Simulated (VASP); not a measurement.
# Zr4Nb4CuNi7 in VASP: notebook

The runs below take Zr4Nb4CuNi7 through single point, molecular dynamics, with PBE.

Program: VASP 6.6.1. These are calculated values, not measurements. Logs are shortened: lines on timing, memory, paths and dates and some standing lists are left out, and cuts for length are marked.

## Step 1: The cell of the first run

The cell holds a disordered packing, 16 atoms: a = 6.391 Å, b = 6.329 Å, c = 6.170 Å, α = 87.56°, β = 89.54°, γ = 92.75°.

## Step 2: Single point, PBE

INCAR

```
SYSTEM = Zr4Nb4CuNi7
PREC = Accurate
ENCUT = 400
EDIFF = 1E-6
ISMEAR = -1
SIGMA = 0.1853
LREAL = Auto
LASPH = .TRUE.
NELM = 120
ALGO = Normal
ISIF = 2
LWAVE = .FALSE.
LCHARG = .TRUE.
GGA = PE
LELF = .TRUE.
LVHAR = .TRUE.
ISYM = -1
NBANDS = 104
GGA_COMPAT = .FALSE.
```

KPOINTS

```
explicit points
1
Reciprocal
  0.25000000   0.25000000   0.25000000 1
```

POSCAR

```
Zr4Nb4CuNi7
1.0
    6.3887080000     -0.1527840000      0.0266330000
   -0.1527840000      6.3258630000      0.1331170000
    0.0266330000      0.1331170000      6.1681230000
Ni Nb Zr Cu
7 4 4 1
Direct
    0.0313404882      0.7229361345      0.5802893716
    0.0150956870      0.3311318420      0.3509071851
    0.1973101193      0.5413124980      0.1589438381
    0.2073031385      0.1765378401      0.7141492976
    0.5273915751      0.1060662186      0.6167704119
    0.5666317897      0.5342880521      0.0174451892
    0.3377701393      0.4924685260      0.5865475178
    0.2950009180      0.8158426432      0.8387330660
    0.2131603318      0.1701508558      0.1161045150
    0.6010273059      0.0879411399      0.0303023106
    0.7120996847      0.7467330065      0.7244735216
    0.9323662023      0.3806043820      0.8075637236
    0.4454202122      0.8318253690      0.3732187289
    0.8752453372      0.7672941445      0.1470874845
    0.6634928007      0.3622450326      0.3285578488
    0.9195659032      0.0598390286      0.5324748889
```

Potentials or basis: VASP PAW PBE potentials, release 64 (Ni, Nb_sv, Zr_sv, Cu).

Launch:

```console
> cat potpaw_PBE.64/Ni/POTCAR potpaw_PBE.64/Nb_sv/POTCAR potpaw_PBE.64/Zr_sv/POTCAR potpaw_PBE.64/Cu/POTCAR > POTCAR
> mpirun -np 1 vasp_std > vasp.out
```

OUTCAR:

```text
SYSTEM = Zr4Nb4CuNi7
   PREC = Accurate
   ENCUT = 400
   EDIFF = 1E-6
   ISMEAR = -1
   LREAL = Auto
   LASPH = .TRUE.
   NELM = 120
   ISIF = 2
   GGA = PE
   ISYM = -1

 ion  position               nearest neighbor table
   1  0.031  0.723  0.580-  11 2.23  16 2.29   8 2.40   7 2.50  12 2.58  14 2.87   2 2.90  13 2.97

   2  0.015  0.331  0.351-   3 2.06  16 2.07   9 2.23  15 2.27   7 2.72   4 2.73  12 2.90   1 2.90
                            14 3.16  12 3.40
   3  0.197  0.541  0.159-   2 2.06   9 2.38   6 2.51  14 2.56   8 2.63  13 2.76   7 2.80  12 2.95
                            15 3.40
   4  0.207  0.177  0.714-   5 2.20   7 2.24  16 2.27  12 2.31   8 2.47   9 2.48   2 2.73  13 3.49

   5  0.527  0.106  0.617-   4 2.20  13 2.39  15 2.48  16 2.59  10 2.60   8 2.64  11 2.67   7 2.78
                            12 3.30
   6  0.567  0.534  0.017-  15 2.27  11 2.36   3 2.51  14 2.56   8 2.75  10 2.84  12 2.89   7 3.06
                            13 3.07
   7  0.338  0.492  0.587-   4 2.24   1 2.50  13 2.53   8 2.65   2 2.72   5 2.78  15 2.79   3 2.80
                            12 2.96  11 2.97   6 3.06
   8  0.295  0.816  0.839-   1 2.40   4 2.47   3 2.63   5 2.64   7 2.65   6 2.75  11 2.81  10 2.84
                             9 2.94  13 3.02  14 3.27  13 3.45
   9  0.213  0.170  0.116-   2 2.23   3 2.38   4 2.48  10 2.61   8 2.94  12 2.95  13 3.06  14 3.26
                            15 3.37
  10  0.601  0.088  0.030-   5 2.60  15 2.60   9 2.61  13 2.76  14 2.82   8 2.84   6 2.84  12 3.03
                            11 3.03
  11  0.712  0.747  0.724-   1 2.23   6 2.36  16 2.57   5 2.67  12 2.80   8 2.81  13 2.82  14 2.82
                             7 2.97  10 3.03
  12  0.932  0.381  0.808-   4 2.31   1 2.58  16 2.70  11 2.80   6 2.89   2 2.90   3 2.95   9 2.95
                             7 2.96  10 3.03   5 3.30  14 3.32   2 3.40  15 3.43  15 3.63
  13  0.445  0.832  0.373-   5 2.39   7 2.53   3 2.76  10 2.76  11 2.82   1 2.97   8 3.02   9 3.06
                             6 3.07  14 3.12  15 3.36   8 3.45   4 3.49  15 3.57
  14  0.875  0.767  0.147-   6 2.56   3 2.56  10 2.82  11 2.82   1 2.87  15 3.01  16 3.08  13 3.12
                             2 3.16   9 3.26   8 3.27  12 3.32
  15  0.663  0.362  0.329-   2 2.27   6 2.27   5 2.48  10 2.60   7 2.79  16 2.84  14 3.01  13 3.36
                             9 3.37   3 3.40  12 3.43  13 3.57  12 3.63
  16  0.920  0.060  0.532-   2 2.07   4 2.27   1 2.29  11 2.57   5 2.59  12 2.70  15 2.84  14 3.08

IMPORTANT INFORMATION: All symmetrisations will be switched off!
NOSYMM: (Re-)initialisation of all symmetry stuff for point group C_1.

----------------------------------------------------------------------------------------

                                     Primitive cell

  volume of cell :     249.0163

  direct lattice vectors                    reciprocal lattice vectors
     6.388708000 -0.152784000  0.026633000     0.156620176  0.003798690 -0.000758243
    -0.152784000  6.325863000  0.133117000     0.003798690  0.158245156 -0.003431561
     0.026633000  0.133117000  6.168123000    -0.000758243 -0.003431561  0.162201207

  length of vectors
     6.390590127  6.329107819  6.169616746     0.156668071  0.158327935  0.162239274

  position of ions in fractional coordinates (direct lattice)
     0.031340488  0.722936135  0.580289372
     0.015095687  0.331131842  0.350907185
     0.197310119  0.541312498  0.158943838
     0.207303139  0.176537840  0.714149298
     0.527391575  0.106066219  0.616770412
     0.566631790  0.534288052  0.017445189
     0.337770139  0.492468526  0.586547518
     0.295000918  0.815842643  0.838733066
     0.213160332  0.170150856  0.116104515
     0.601027306  0.087941140  0.030302311
     0.712099685  0.746733007  0.724473522
     0.932366202  0.380604382  0.807563724
     0.445420212  0.831825369  0.373218729
     0.875245337  0.767294144  0.147087484
     0.663492801  0.362245033  0.328557849
     0.919565903  0.059839029  0.532474889

  ion indices of the primitive-cell ions
   primitive index   ion index
                 1           1
                 2           2
                 3           3
                 4           4
                 5           5
                 6           6
                 7           7
                 8           8
                 9           9
                10          10
                11          11
                12          12
                13          13
                14          14
                15          15
                16          16

----------------------------------------------------------------------------------------

 KPOINTS: explicit points

Read explicit list of k-points.

 Found      1 k-points:

 Following reciprocal coordinates:
            Coordinates               Weight
  0.250000  0.250000  0.250000      1.000000
   k-points           NKPTS =      1   k-points in BZ     NKDIM =      1   number of bands    NBANDS=    104
   number of dos      NEDOS =    301   number of ions     NIONS =     16
   total plane-waves  NPLWV =  70560
   dimension x,y,z NGX =    42 NGY =   42 NGZ =   40
   dimension x,y,z NGXF=    84 NGYF=   84 NGZF=   80
   ions per type =               7   4   4   1
   NGX,Y,Z   is equivalent  to a cutoff of  10.93, 11.03, 10.78 a.u.
   NGXF,Y,Z  is equivalent  to a cutoff of  21.85, 22.06, 21.56 a.u.
 SYSTEM =  Zr4Nb4CuNi7
   PREC   = accura    normal or accurate (medium, high low for compatibility)
   ISTART =      0    job   : 0-new  1-cont  2-samecut
   ICHARG =      2    charge: 1-file 2-atom 10-const
   ISPIN  =      1    spin polarized calculation?
   LNONCOLLINEAR =      F non collinear calculations
   LSORBIT =      F    spin-orbit coupling
   LASPH  =      T    aspherical Exc in radial PAW
   ENCUT  =  400.0 eV  29.40 Ry    5.42 a.u.  10.42 10.32 10.06*2*pi/ulx,y,z
   NELM   =    120;   NELMIN=  2; NELMDL= -5     # of ELM steps
   EDIFF  = 0.1E-05   stopping-criterion for ELM
   LREAL  =      T    real-space projection
   EDIFFG = 0.1E-04   stopping-criterion for IOM
   NSW    =      0    number of steps for IOM
   IBRION =     -1    ionic relax: 0-MD 1-quasi-New 2-CG
   NFREE  =      0    steps in history (QN), initial steepest desc. (CG)
   ISIF   =      2    stress and relaxation
   ISYM   =     -1    0-nonsym 1-usesym 2-fastsym
   POTIM  = 0.5000    time-step for ionic-motion
   TEBEG  =    0.0;   TEEND  =   0.0 temperature during run
   PSTRESS=    0.0 pullay stress
   NELECT =     181.0000    total number of electrons
   NUPDOWN=      -1.0000    fix difference up-down
   EMIN   =  10.00;   EMAX   =-10.00  energy-range for DOS
   EFERMI =   0.00;   METHOD = LEGACY
   ISMEAR =    -1;   SIGMA  =   0.19  broadening in eV -4-tet -1-fermi 0-gaus
   EFERMI_NEDOS =   21; number of points for ismear=-14 and -15
   IALGO  =     38    algorithm
   IMIX   =      4    mixing-type and parameters
     AMIX     =   0.40;   BMIX     =  1.00
     AMIX_MAG =   1.60;   BMIX_MAG =  1.00
  volume/ion in A,a.u.               =      15.56       105.03
  Fermi-wavevector in a.u.,A,eV,Ry     =   1.471946  2.781574 29.478706  2.166624
  Thomas-Fermi vector in A             =   2.587020
   LORBIT       =      0    0 simple, 1 ext, 2 COOP (PROOUT), +10 PAW based schemes
   GGA     = PE    functional components
   LHFCALC =     F    Hartree Fock is set to
   AEXX    =    0.0000 exact exchange contribution
   IVDW    =     0    specifies the selected vdW correction
   LEPSILON=     F    determine dielectric tensor
   LRPA    =     F    only Hartree local field effects (RPA)
 non-spin polarized calculation
  energy-cutoff  :      400.00
  volume of cell :      249.02
 maximum number of plane-waves:      4502
 NGX is ok and might be reduce to    42
   NGX = 21   NGY = 21   NGZ = 21

 number of electron     181.0000023 magnetization

 Free energy of the ion-electron system (eV)
  ---------------------------------------------------
  ext. energy  EPLUGINS =         0.00000000
  ---------------------------------------------------
  free energy    TOTEN  =      -112.65782438 eV

  energy without entropy =     -111.09637692  energy(sigma->0) =     -111.87710065

 E-fermi :   9.9747     XC(G=0): -12.2085

 val. band max:        9.7872567573   @ k =   0.2500   0.2500   0.2500
 cond. band min:       9.9882297400   @ k =   0.2500   0.2500   0.2500
 fundamental gap:      0.2009729826
 Fermi energy:         9.9747171555

 k-point     1 :       0.2500    0.2500    0.2500
  band No.  band energies     occupation
      1     -44.8678      2.00000
      2     -44.8224      2.00000
      3     -44.5585      2.00000
      4     -44.3066      2.00000
      5     -38.7136      2.00000
      6     -38.6120      2.00000
      7     -38.4291      2.00000
      8     -38.4116      2.00000
      9     -21.3783      2.00000
     10     -21.2143      2.00000
     11     -21.1141      2.00000
     12     -21.0074      2.00000
     13     -20.9650      2.00000
     14     -20.8558      2.00000
     15     -20.8280      2.00000
     16     -20.6847      2.00000
     17     -20.5868      2.00000
     18     -20.5522      2.00000
     19     -20.4192      2.00000
     20     -20.2188      2.00000
     21     -16.9522      2.00000
     22     -16.8880      2.00000
     23     -16.8453      2.00000
     24     -16.7940      2.00000
     25     -16.7405      2.00000
     26     -16.6727      2.00000
     27     -16.6441      2.00000
     28     -16.5928      2.00000
     29     -16.5330      2.00000
     30     -16.4867      2.00000
     31     -16.4117      2.00000
     32     -16.3841      2.00000
     33       3.3856      2.00000
     34       4.7948      2.00000
     35       5.0458      2.00000
     36       5.2983      2.00000
     37       5.5075      2.00000
     38       5.5799      2.00000
     39       5.7292      2.00000
     40       5.8805      2.00000
     41       5.9550      2.00000
     42       6.0003      2.00000
     43       6.0689      2.00000
     44       6.1621      2.00000
     45       6.2002      2.00000
     46       6.3094      2.00000
     47       6.4074      2.00000
     48       6.4512      2.00000
     49       6.5440      2.00000
     50       6.5713      2.00000
     51       6.6536      2.00000
     52       6.7403      2.00000
     53       6.8048      2.00000
     54       6.8834      2.00000
     55       6.9048      2.00000
     56       6.9833      2.00000
     57       7.0922      2.00000
     58       7.1121      2.00000
     59       7.1726      2.00000
     60       7.2952      2.00000
     61       7.3579      2.00000
     62       7.3880      2.00000
     63       7.4648      2.00000
     64       7.5486      2.00000
     65       7.6197      1.99999
     66       7.6322      1.99999
     67       7.6632      1.99999
     68       7.7291      1.99999
     69       7.8289      1.99998
     70       7.9266      1.99997
     71       8.0239      1.99995
     72       8.1117      1.99991
     73       8.2298      1.99984
     74       8.2625      1.99981
     75       8.3596      1.99967
     76       8.4448      1.99948
     77       8.4937      1.99932
     78       8.5780      1.99893
     79       8.6034      1.99878
     80       8.7426      1.99741
     81       8.8340      1.99577
     82       8.8846      1.99444
     83       9.0229      1.98831
     84       9.0931      1.98297
     85       9.1694      1.97441
     86       9.3510      1.93323
     87       9.4288      1.90014
     88       9.5324      1.83169
     89       9.5953      1.77142
     90       9.7873      1.46669
     91       9.9882      0.96355
     92      10.1336      0.59570
     93      10.3527      0.23017
     94      10.4348      0.15410
     95      10.5112      0.10480
     96      10.5829      0.07239
     97      10.7400      0.03166
     98      10.9609      0.00972
     99      11.2245      0.00235
    100      11.2473      0.00208
    101      11.4453      0.00071
    102      11.5372      0.00044
 [bands above 102 left out]

------------------------ aborting loop because EDIFF is reached ----------------------------------------

  FORCE on cell =-STRESS in cart. coord.  units (eV):
  Direction    XX          YY          ZZ          XY          YZ          ZX
  --------------------------------------------------------------------------------------
  -------------------------------------------------------------------------------------
  Total       27.1366978     29.5627058     19.9793121     -1.9063573    -10.0760037     -9.7911363
  in kB      174.5981989    190.2071954    128.5473985    -12.2655512    -64.8292622    -62.9964179
  external PRESSURE =     164.4509309 kB  Pullay stress =       0.0000000 kB

 VOLUME and BASIS-vectors are now :
 -----------------------------------------------------------------------------
  energy-cutoff  :      400.00
  volume of cell :      249.02
      direct lattice vectors                 reciprocal lattice vectors
     6.388708000 -0.152784000  0.026633000     0.156620176  0.003798690 -0.000758243
    -0.152784000  6.325863000  0.133117000     0.003798690  0.158245156 -0.003431561
     0.026633000  0.133117000  6.168123000    -0.000758243 -0.003431561  0.162201207

 POSITION                                       TOTAL-FORCE (eV/Angst)
 -----------------------------------------------------------------------------------
      0.10523      4.64565      3.67637         2.039039     -1.481358     -2.270305
      0.05520      2.13910      2.20892         0.184411      2.331849      1.886249
      1.18209      3.41528      1.05770         2.195991      2.634531     -1.491265
      1.31645      1.18015      4.43398         0.300554     -1.115929     -0.432882
      3.36957      0.67249      3.83248         1.332630      0.802046      0.870858
      3.53888      3.29558      0.19382        -2.019170     -0.148867     -0.995228
      2.09829      3.14176      3.69245         0.511705      0.253168      0.097036
      1.78237      5.22749      5.28987        -0.409350     -0.618505      1.593855
      1.33892      1.05924      0.74447         1.155837     -1.875205     -0.289080
      3.82716      0.46851      0.21462         0.449049     -0.397908     -1.921043
      4.45460      4.71137      4.58701        -1.360108      0.596724     -0.773331
      5.91997      2.37270      5.05665        -1.134512      0.478065      1.165373
      2.72851      5.24364      2.42465        -1.315615     -0.339615     -1.449149
      5.47837      4.73965      1.03270         1.528330      0.723174      1.400287
      4.19227      2.23388      2.09248        -1.417052      0.684871      2.206181
      5.87988      0.30892      3.31683        -2.041739     -2.527040      0.402442
 -----------------------------------------------------------------------------------
    total drift:                                0.000834      0.001747      0.004700

  FREE ENERGIE OF THE ION-ELECTRON SYSTEM (eV)
  ---------------------------------------------------
  free  energy   TOTEN  =      -112.6578243786 eV

  energy  without entropy=     -111.0963769241  energy(sigma->0) =     -111.87710065
```

Wall time 2.4 min (1 thread of AMD EPYC 7R43 (Zen 3), shared host); peak memory 0.22 GiB.

What came out:

| Property | Result |
| --- | --- |
| Free energy | -112.6578 eV |
| Pressure | 16.4 GPa |
| Largest force | 3.740 eV/Å |
| Band gap on the k mesh | zero (an odd number of electrons rules out a gap without spin polarisation) |

Forces on the atoms (eV/Å):
```
Ni   2.039 -1.481 -2.270
Ni   0.184  2.332  1.886
Ni   2.196  2.635 -1.491
Ni   0.301 -1.116 -0.433
Ni   1.333  0.802  0.871
Ni  -2.019 -0.149 -0.995
Ni   0.512  0.253  0.097
Nb  -0.409 -0.619  1.594
Nb   1.156 -1.875 -0.289
Nb   0.449 -0.398 -1.921
Nb  -1.360  0.597 -0.773
Zr  -1.135  0.478  1.165
Zr  -1.316 -0.340 -1.449
Zr   1.528  0.723  1.400
Zr  -1.417  0.685  2.206
Cu  -2.042 -2.527  0.402
```

Caveat: the atoms stand as in a frame of molecular dynamics. Spin polarisation is off, so any magnetic state and its effect on volume and gap are missing.

## Step 3: Single point, PBE

INCAR

```
SYSTEM = Zr4Nb4CuNi7
ALGO = Normal
EDIFF = 1E-6
ENCUT = 400
GGA = PE
GGA_COMPAT = .FALSE.
ISIF = 2
ISMEAR = -1
ISYM = -1
LASPH = .TRUE.
LCHARG = .FALSE.
LREAL = Auto
LWAVE = .FALSE.
NBANDS = 104
NELM = 120
PREC = Accurate
SIGMA = 0.1853
```

KPOINTS is that of step 2.

POSCAR

```
Zr4Nb4CuNi7
1.0
    6.3887080000     -0.1527840000      0.0266330000
   -0.1527840000      6.3258630000      0.1331170000
    0.0266330000      0.1331170000      6.1681230000
Ni Nb Zr Cu
7 4 4 1
Direct
    0.0808358007      0.7328074627      0.5175131834
    0.0810076826      0.4293362225      0.3921929852
    0.1387363729      0.5750954075      0.0847520484
    0.2123448072      0.1345760290      0.6481844256
    0.5990140441      0.1271507726      0.6363829855
    0.5091735086      0.4776921350     -0.0276406229
    0.3536910933      0.4830889393      0.6629423237
    0.2979423051      0.8309497507      0.8470483427
    0.2272632183      0.1366539819      0.1289828900
    0.6515217077      0.1053450736      0.0393532688
    0.7294104392      0.7249708991      0.7202209911
    0.9507621454      0.4100599999      0.8239358059
    0.4937178209      0.8131248215      0.3414737476
    0.9117218498      0.8041982711      0.1112887423
    0.6379775251      0.4227885691      0.3720651159
    0.8939956802      0.0537855871      0.4611280347
```

Potentials or basis: VASP PAW PBE potentials, release 64 (Ni, Nb_sv, Zr_sv, Cu).

Launch:

```console
> cat potpaw_PBE.64/Ni/POTCAR potpaw_PBE.64/Nb_sv/POTCAR potpaw_PBE.64/Zr_sv/POTCAR potpaw_PBE.64/Cu/POTCAR > POTCAR
> mpirun -np 1 vasp_std > vasp.out
```

It took 2.5 min on 1 thread of AMD EPYC 7R43 (Zen 3), shared host; peak memory 0.21 GiB.

Results (log left out):

```
Free energy            : -113.4196 eV
Pressure               : 11.9 GPa
Largest force          : 5.475 eV/Å
Band gap on the k mesh : zero (an odd number of electrons rules out a gap without spin polarisation)
```

Forces in eV/Å, atoms in the order of the input:
```
Ni   0.422  2.011  0.726
Ni  -0.524 -3.496  0.826
Ni   4.950 -2.286  0.499
Ni  -0.062  0.177 -0.985
Ni  -1.360 -0.179  1.381
Ni   1.060 -0.003  2.000
Ni  -0.433  0.146 -1.678
Nb   1.110  0.218 -1.075
Nb   0.069  1.235  0.364
Nb   0.030  1.180 -0.636
Nb  -0.748  1.947 -1.292
Zr  -0.913 -2.867 -1.784
Zr  -2.304  1.536  0.536
Zr  -2.672  1.270  1.791
Zr   0.887 -1.526  0.082
Cu   0.488  0.637 -0.755
```

Stress tensor (GPa, compression positive):
```
 9.10 -6.15  0.83
-6.15 15.97 -2.44
 0.83 -2.44 10.67
```

Levels at points of the mesh, in eV from the Fermi level:
```csv
k point,band 89,band 90,band 91,band 92,band 93,band 94
"(0.25, 0.25, 0.25)",-0.33,-0.13,-0.03,0.11,0.30,0.46
```

Caveat: the atoms stand as in a frame of molecular dynamics. Spin polarisation is off, so any magnetic state and its effect on volume and gap are missing.

[end of part 1 of 2]

The gap in the log of VASP goes by the Fermi energy; the results here count the filled bands.